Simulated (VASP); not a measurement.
Write the native input for VASP 6.6.1 that does the following.

| Item | Value |
| --- | --- |
| Task | relaxation of cell and atoms |
| Functional | PBE |
| Potentials or basis | VASP PAW PBE potentials, release 64 (Sn_d, Ge_d, O) |
| Cutoff | 520 eV |
| k mesh | 3 × 3 × 3 |
| Occupations | gaussian, width 0.15 eV |
| Spin | no spin polarisation |
| Further INCAR settings | PREC = Normal; ALGO = Fast; EDIFF = 0.0001; IBRION = 2; EDIFFG = -0.08; NSW = 24; ISIF = 3 |

The structure of Sn2GeO3 lies in POSCAR:

```
Sn2GeO3
1.0
    5.3409861700      0.0000000000      0.0000000000
   -2.6704930800      4.6254297000      0.0000000000
    0.0000000000      0.0000000000      4.3818164800
Sn Ge O
2 1 3
Direct
    0.6666666700      0.3333333300      0.2930000100
    0.3333333300      0.6666666700      0.7069999900
    0.0000000000      0.0000000000      0.5000000000
    0.5000000000      0.0000000000      0.0000000000
    0.0000000000      0.5000000000      0.0000000000
    0.5000000000      0.5000000000      0.0000000000
```

The cell was built by a generator and needn't be a form met in nature.

One way to write it, as run:

INCAR

```
PREC = Normal ; ENCUT = 520
EDIFF = 1E-4 ; ISMEAR = 0
SIGMA = 0.15 ; LREAL = False
LASPH = True ; NELM = 60
ALGO = Fast ; ISIF = 3
LWAVE = False ; LCHARG = False
GGA = PE ; IBRION = 2
NSW = 24 ; EDIFFG = -0.08
KPAR = 2
```

KPOINTS

```
regular mesh
0
Gamma
  3 3 3
```

Potentials or basis: VASP PAW PBE potentials, release 64 (Sn_d, Ge_d, O).

Run with:

```sh
$ cat potpaw_PBE.64/Sn_d/POTCAR potpaw_PBE.64/Ge_d/POTCAR potpaw_PBE.64/O/POTCAR > POTCAR
$ mpirun -np 2 vasp_std > vasp.out
```

It gave:

* Relaxed volume: 17.75 Å³/atom
* Relaxed cell: a = 5.994 Å, b = 5.994 Å, c = 3.423 Å, α = 90.00°, β = 90.00°, γ = 120.00°
* Space group after relaxing (to 0.05 Å): P-3m1 (No. 164)
* Energy gained by relaxing: 172.1 meV/atom
* Ionic steps: 19
* Pressure after relaxing: -0.2 GPa
* Largest force after relaxing: 0.026 eV/Å
* Band gap on the k mesh: none (metal or under the smearing width)

Caveat: the k mesh is coarse (spacing up to 0.48 Å⁻¹), so the values aren't converged; the relaxation stopped at a loose force limit of 0.08 eV/Å, so its end isn't a converged minimum.

It took 2.3 min on 2 MPI ranks on Intel(R) Xeon(R) Platinum 8488C (Sapphire Rapids), on a shared host, peak memory 0.16 GiB a rank.
